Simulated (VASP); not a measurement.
Write the native input for VASP 6.6.1 that does the following.

| Quantity | Value |
| --- | --- |
| Task | single point |
| Functional | PBE |
| Dispersion | D3(BJ) |
| Potentials or basis | VASP PAW PBE potentials, release 64 (La, Se, I) |
| Cutoff | 520 eV |
| k mesh | 6 × 6 × 1 |
| Occupations | gaussian, width 0.1 eV |
| Spin | no spin polarisation |
| Dipole correction | yes |
| Further INCAR settings | ALGO = Fast; EDIFF = 1e-06; NBANDS = 19 |

The structure of LaSeI lies in POSCAR:

```
LaSeI
1.0
    4.5495590400      0.0000000000      0.0000000000
   -2.2747795200      3.9400337047      0.0000000000
    0.0000000000      0.0000000000     32.0000000000
La Se I
1 1 1
Direct
    0.0000000000      0.0000000000      0.5000000000
    0.3333333333      0.6666666667      0.5578887054
    0.6666666667      0.3333333333      0.4421112946
```

The cell was built by a generator and needn't be a form met in nature.

One way to write it, as run:

INCAR

```
SYSTEM = LaSeI
PREC     = Accurate       ! precision mode
ENCUT    = 520            ! plane-wave cutoff, eV
EDIFF    = 1E-6           ! SCF threshold, eV
ISMEAR   = 0              ! smearing method
SIGMA    = 0.1            ! smearing width, eV
LREAL    = .FALSE.        ! projectors in reciprocal space
LASPH    = .TRUE.         ! aspherical terms in the spheres
NELM     = 100            ! most SCF steps
ALGO     = Fast           ! electronic algorithm
ISIF     = 2              ! what is computed and relaxed
LWAVE    = .FALSE.        ! write WAVECAR
LCHARG   = .FALSE.        ! write CHGCAR
LDIPOL   = .TRUE.       
IDIPOL   = 3            
DIPOL    = 0.5 0.5 0.500
GGA      = PE             ! functional
IVDW     = 12             ! dispersion correction
NBANDS   = 19             ! bands
```

KPOINTS

```
regular mesh
0
G
  6 6 1
  0 0 0
```

Potentials or basis: VASP PAW PBE potentials, release 64 (La, Se, I).

Run with:

```sh
$ cat potpaw_PBE.64/La/POTCAR potpaw_PBE.64/Se/POTCAR potpaw_PBE.64/I/POTCAR > POTCAR
$ mpirun -np 1 vasp_std > vasp.out
```

It gave:

```
Largest force              : 3.223 eV/Å
Band gap on the k mesh     : 1.48 eV, indirect (least direct gap 1.59 eV)
Dispersion energy per atom : -0.201 eV
```

Caveat: spin-orbit coupling is left out, which moves the levels of the heavy elements.

Wall time 7.3 min on 1 thread of Intel(R) Xeon(R) Platinum 8488C (Sapphire Rapids) (shared host), peak memory 0.73 GiB.
